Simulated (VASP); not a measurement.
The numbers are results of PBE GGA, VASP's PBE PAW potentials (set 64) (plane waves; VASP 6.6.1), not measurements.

Input for VASP

### POSCAR
```
SnTe(110) slab
1.0
  4.5295509394   0.0000000000   0.0000000000
  0.0000000000   6.4057521652   0.0000000000
  0.0000000000   0.0000000000  28.7921785267
Sn Te
6 6
Direct
  0.0000000000   0.0000000000   0.3033520000
  0.5000000000   0.5000000000   0.3820110000
  0.0000000000   0.0000000000   0.4606700000
  0.5000000000   0.5000000000   0.5393300000
  0.0000000000   0.0000000000   0.6179890000
  0.5000000000   0.5000000000   0.6966480000
  0.5000000000   0.0000000000   0.3820110000
  0.0000000000   0.5000000000   0.3033520000
  0.5000000000   0.0000000000   0.5393300000
  0.0000000000   0.5000000000   0.4606700000
  0.5000000000   0.0000000000   0.6966480000
  0.0000000000   0.5000000000   0.6179890000
```

**INCAR**
```
SYSTEM = SnTe(110) slab
PREC = Normal
ENCUT = 400
EDIFF = 1E-5
NELM = 100
ALGO = Normal
LREAL = .FALSE.
LASPH = .TRUE.
ISMEAR = 0
SIGMA = 0.05
GGA = PE
LMAXMIX = 4
LWAVE = .TRUE.
LCHARG = .FALSE.
NELMIN = 4
LDIPOL = .TRUE.
IDIPOL = 3
DIPOL = 0.5 0.5 0.5
IBRION = 2
ISIF = 2
NSW = 50
EDIFFG = -0.03
```

File KPOINTS:
```
Regular mesh
0
Gamma
  5 3 1
0 0 0
```

POTCAR, in this order: Sn_d Te (PBE.64 set). Program: vasp_std.

**Question.** What will the output report for the number of irreducible k-points (NKPTS), largest plane-wave count, number of space-group operations, FFT grid (NGX, NGY, NGZ)?

**Answer.** 
The number of irreducible k-points (NKPTS) is 6 and the largest plane-wave count is 15215. The number of space-group operations is 8 and the FFT grid (NGX, NGY, NGZ) comes out as 24 × 32 × 144.

The cell is a thin slab with vacuum, built from SnTe (rock salt, which distorts at low temperature): (110) face.
